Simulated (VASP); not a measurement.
A convergence study with VASP on Sn (diamond): a few settings are varied, all else stays as given below, so the limit is that of these other settings. The cell's lengths are 1 % over those of the tabulated start and one atom is moved, so it is off equilibrium.

```
Sn
1.0
    0.00000     3.27694     3.27694
    3.27694     0.00000     3.27694
    3.27694     3.27694     0.00000
Sn
2
Direct
  0.00000   0.00000   0.00000
  0.24075   0.25925   0.25925
```

Level of theory: LDA (Ceperley-Alder, Perdew-Zunger), VASP's LDA PAW potentials (set 64) (plane waves; VASP). The last row used: ADDGRID = .TRUE., 500 eV cut-off, 8×8×8 Γ-centred mesh, Gaussian smearing of 0.050 eV, potentials Sn_d.

```json
[
 {"setting": "ADDGRID = unset, ENCUT = 200, PREC = Low", "E (eV/atom)": "-4.3330", "pressure (GPa)": "-16.67", "largest force (eV/Å)": "0.367", "plane waves": "464"},
 {"setting": "ADDGRID = unset, ENCUT = 200, PREC = Normal", "E (eV/atom)": "-4.3348", "pressure (GPa)": "-16.60", "largest force (eV/Å)": "0.396", "plane waves": "464"},
 {"setting": "ADDGRID = .TRUE., ENCUT = 200, PREC = Normal", "E (eV/atom)": "-4.3347", "pressure (GPa)": "-16.60", "largest force (eV/Å)": "0.390", "plane waves": "464"},
 {"setting": "ADDGRID = unset, ENCUT = 200, PREC = Accurate", "E (eV/atom)": "___", "pressure (GPa)": "-16.47", "largest force (eV/Å)": "0.390", "plane waves": "464"},
 {"setting": "ADDGRID = .TRUE., ENCUT = 200, PREC = Accurate", "E (eV/atom)": "___", "pressure (GPa)": "-16.47", "largest force (eV/Å)": "0.390", "plane waves": "464"},
 {"setting": "ADDGRID = unset, ENCUT = 300, PREC = Low", "E (eV/atom)": "-4.4531", "pressure (GPa)": "-1.80", "largest force (eV/Å)": "0.351", "plane waves": "869"},
 {"setting": "ADDGRID = unset, ENCUT = 300, PREC = Normal", "E (eV/atom)": "-4.4551", "pressure (GPa)": "-1.73", "largest force (eV/Å)": "0.374", "plane waves": "869"},
 {"setting": "ADDGRID = .TRUE., ENCUT = 300, PREC = Normal", "E (eV/atom)": "-4.4550", "pressure (GPa)": "-1.73", "largest force (eV/Å)": "0.374", "plane waves": "869"},
 {"setting": "ADDGRID = unset, ENCUT = 300, PREC = Accurate", "E (eV/atom)": "-4.4550", "pressure (GPa)": "-1.72", "largest force (eV/Å)": "0.374", "plane waves": "869"},
 {"setting": "ADDGRID = .TRUE., ENCUT = 300, PREC = Accurate", "E (eV/atom)": "-4.4550", "pressure (GPa)": "-1.73", "largest force (eV/Å)": "0.374", "plane waves": "869"},
 {"setting": "ADDGRID = unset, ENCUT = 400, PREC = Low", "E (eV/atom)": "-4.4528", "pressure (GPa)": "-1.50", "largest force (eV/Å)": "0.351", "plane waves": "1303"},
 {"setting": "ADDGRID = unset, ENCUT = 400, PREC = Normal", "E (eV/atom)": "-4.4547", "pressure (GPa)": "-1.43", "largest force (eV/Å)": "0.373", "plane waves": "1303"},
 {"setting": "ADDGRID = .TRUE., ENCUT = 400, PREC = Normal", "E (eV/atom)": "-4.4547", "pressure (GPa)": "-1.43", "largest force (eV/Å)": "0.373", "plane waves": "1303"},
 {"setting": "ADDGRID = unset, ENCUT = 400, PREC = Accurate", "E (eV/atom)": "-4.4547", "pressure (GPa)": "-1.43", "largest force (eV/Å)": "0.373", "plane waves": "1303"},
 {"setting": "ADDGRID = .TRUE., ENCUT = 400, PREC = Accurate", "E (eV/atom)": "-4.4547", "pressure (GPa)": "-1.43", "largest force (eV/Å)": "0.373", "plane waves": "1303"},
 {"setting": "ADDGRID = unset, ENCUT = 500, PREC = Low", "E (eV/atom)": "-4.4545", "pressure (GPa)": "-1.44", "largest force (eV/Å)": "0.370", "plane waves": "1812"},
 {"setting": "ADDGRID = unset, ENCUT = 500, PREC = Normal", "E (eV/atom)": "-4.4547", "pressure (GPa)": "-1.41", "largest force (eV/Å)": "0.373", "plane waves": "1812"},
 {"setting": "ADDGRID = .TRUE., ENCUT = 500, PREC = Normal", "E (eV/atom)": "-4.4547", "pressure (GPa)": "-1.41", "largest force (eV/Å)": "0.373", "plane waves": "1812"},
 {"setting": "ADDGRID = unset, ENCUT = 500, PREC = Accurate", "E (eV/atom)": "-4.4547", "pressure (GPa)": "-1.41", "largest force (eV/Å)": "0.373", "plane waves": "1812"},
 {"setting": "ADDGRID = .TRUE., ENCUT = 500, PREC = Accurate", "E (eV/atom)": "-4.4547", "pressure (GPa)": "-1.41", "largest force (eV/Å)": "0.373", "plane waves": "1812"}
]
```

**Question.** Complete the blanks.

**Answer.** 
- ADDGRID = unset, ENCUT = 200, PREC = Accurate, E (eV/atom): -4.3353
- ADDGRID = .TRUE., ENCUT = 200, PREC = Accurate, E (eV/atom): -4.3354

Left out are rungs that failed or repeat a setting and relaxations that didn't move; long series are thinned to 24 rows.

The compound is Sn in the diamond structure, grey tin, stable below 13 °C. The cell was not relaxed at this level, it is distorted from the ideal structure.
